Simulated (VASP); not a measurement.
VASP runs on TiC (rock salt) share one base input (PBE GGA, plane waves, VASP's PBE PAW potentials (set 64)) and change the settings named in each case.

### KPOINTS
```
Regular mesh
0
gamma
13 13 13
```

File POSCAR:
```
TiC
1
    0.0000000000     2.1992450000     2.1808930000
    2.2162630000     0.0000000000     2.1808930000
    2.2162630000     2.1992450000     0.0000000000
Ti C
1 1
Direct
  0.0000000000   0.0000000000   0.0000000000
  0.4780250000   0.5219750000   0.5219750000
```

**INCAR**
```
SYSTEM = TiC
PREC = Accurate
ENCUT = 520
EDIFF = 1E-6
NELM = 100
ALGO = Normal
LREAL = .FALSE.
LASPH = .TRUE.
ISMEAR = 1
SIGMA = 0.1
GGA = PE
LMAXMIX = 4
LWAVE = .FALSE.
LCHARG = .FALSE.
ISIF = 2
```

POTCAR, in this order: Ti_sv C (PBE.64 set). Program: vasp_std.

```json
[
 {"change": "base run", "E(σ→0) (eV/atom)": "-9.3222", "pressure (GPa)": "-8.96", "largest force (eV/Å)": "0.685", "−TS (eV)": "0.0000"},
 {"change": "LDAU = .TRUE., LDAUJ = 0 0, LDAUL = 2 -1, LDAUTYPE = 2, LDAUU = 1.0 0", "E(σ→0) (eV/atom)": "-8.9471", "pressure (GPa)": "-6.52", "largest force (eV/Å)": "0.720", "−TS (eV)": "-0.0002"},
 {"change": "LDAU = .TRUE., LDAUJ = 0 0, LDAUL = 2 -1, LDAUTYPE = 2, LDAUU = 2.0 0", "E(σ→0) (eV/atom)": "-8.5790", "pressure (GPa)": "-4.02", "largest force (eV/Å)": "0.754", "−TS (eV)": "-0.0003"},
 {"change": "LDAU = .TRUE., LDAUJ = 0 0, LDAUL = 2 -1, LDAUTYPE = 2, LDAUU = 3.0 0", "E(σ→0) (eV/atom)": "-8.2179", "pressure (GPa)": "-1.49", "largest force (eV/Å)": "0.784", "−TS (eV)": "-0.0003"},
 {"change": "LDAU = .TRUE., LDAUJ = 0 0, LDAUL = 2 -1, LDAUTYPE = 2, LDAUU = 4.0 0", "E(σ→0) (eV/atom)": "-7.8639", "pressure (GPa)": "1.09", "largest force (eV/Å)": "0.814", "−TS (eV)": "-0.0002"},
 {"change": "LDAU = .TRUE., LDAUJ = 0 0, LDAUL = 2 -1, LDAUTYPE = 2, LDAUU = 5.0 0", "E(σ→0) (eV/atom)": "-7.5171", "pressure (GPa)": "3.70", "largest force (eV/Å)": "0.845", "−TS (eV)": "-0.0002"},
 {"change": "LDAU = .TRUE., LDAUJ = 0 0, LDAUL = 2 -1, LDAUTYPE = 2, LDAUU = 6.0 0", "E(σ→0) (eV/atom)": "-7.1774", "pressure (GPa)": "[?]", "largest force (eV/Å)": "[?]", "−TS (eV)": "-0.0002"},
 {"change": "LDAU = .TRUE., LDAUJ = 0 0, LDAUL = 2 -1, LDAUTYPE = 2, LDAUU = 8.0 0", "E(σ→0) (eV/atom)": "-6.5197", "pressure (GPa)": "11.66", "largest force (eV/Å)": "0.939", "−TS (eV)": "-0.0003"},
 {"change": "LDAU = .TRUE., LDAUJ = 0 0, LDAUL = 2 -1, LDAUTYPE = 2, LDAUU = 5.0 0, LMAXMIX = 2", "E(σ→0) (eV/atom)": "-7.5171", "pressure (GPa)": "3.62", "largest force (eV/Å)": "0.845", "−TS (eV)": "-0.0002"}
]
```

Question: Some entries are withheld; supply them.

Answer: 
- LDAU = .TRUE., LDAUJ = 0 0, LDAUL = 2 -1, LDAUTYPE = 2, LDAUU = 6.0 0, pressure (GPa): 6.44
- LDAU = .TRUE., LDAUJ = 0 0, LDAUL = 2 -1, LDAUTYPE = 2, LDAUU = 6.0 0, largest force (eV/Å): 0.877

Energies of different potentials or functionals have different zeros.

Left out are runs that ran out of time, are held back, or changed the cell or the kind of run, fixed moments of cells without a moment, rows past the twelfth, gaps on odd meshes, pressures of charged cells and columns that move by less than the noise.

The compound is TiC in the rock salt structure. The cell was not relaxed at this level, it is distorted from the ideal structure.
